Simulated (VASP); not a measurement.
Set up this calculation in VASP 6.6.1, as the native input.

- Task: single point
- Functional: PBE
- Potentials or basis: VASP PAW PBE potentials, release 64 (Tl_d, I)
- Cutoff: 520 eV
- k mesh: 6 × 6 × 6
- Occupations: gaussian, width 0.02 eV
- Spin: no spin polarisation
- Dipole correction: no
- Further INCAR settings: ALGO = Fast; EDIFF = 1e-06; NBANDS = 17

The structure of TlI lies in POSCAR:

```
TlI
1.0
    0.0000000000      3.9223000000      3.9223000000
    3.9223000000      0.0000000000      3.9223000000
    3.9223000000      3.9223000000      0.0000000000
Tl I
1 1
Direct
    0.0000000000      0.0000000000      0.0000000000
    0.2500000000      0.2500000000      0.2500000000
```

The cell comes from a database or a generator and needn't be the stable form of this composition.

The input as run:

INCAR

```
PREC = Accurate
ENCUT = 520
EDIFF = 1E-6
ISMEAR = 0
SIGMA = 0.02
LREAL = False
LASPH = True
NELM = 100
ALGO = Fast
ISIF = 2
LWAVE = False
LCHARG = False
GGA = PE
NBANDS = 17
```

KPOINTS

```
Automatic mesh
0
Gamma
  6 6 6
```

Potentials or basis: VASP PAW PBE potentials, release 64 (Tl_d, I).

Run with:

```console
$ cat potpaw_PBE.64/Tl_d/POTCAR potpaw_PBE.64/I/POTCAR > POTCAR
$ mpirun -np 1 vasp_std > vasp.out
```

It gave:

```json
{
 "Pressure": "0.4 GPa",
 "Band gap on the k mesh": "2.64 eV, indirect (least direct gap 2.78 eV)"
}
```

Caveat: spin-orbit coupling is left out, which as a rule narrows the gap of such compounds by several tenths of an eV.

It took 17 s on 1 thread of AMD EPYC 9R45 96-Core Processor (Zen 5), with other jobs on the host, peak memory 0.23 GiB.
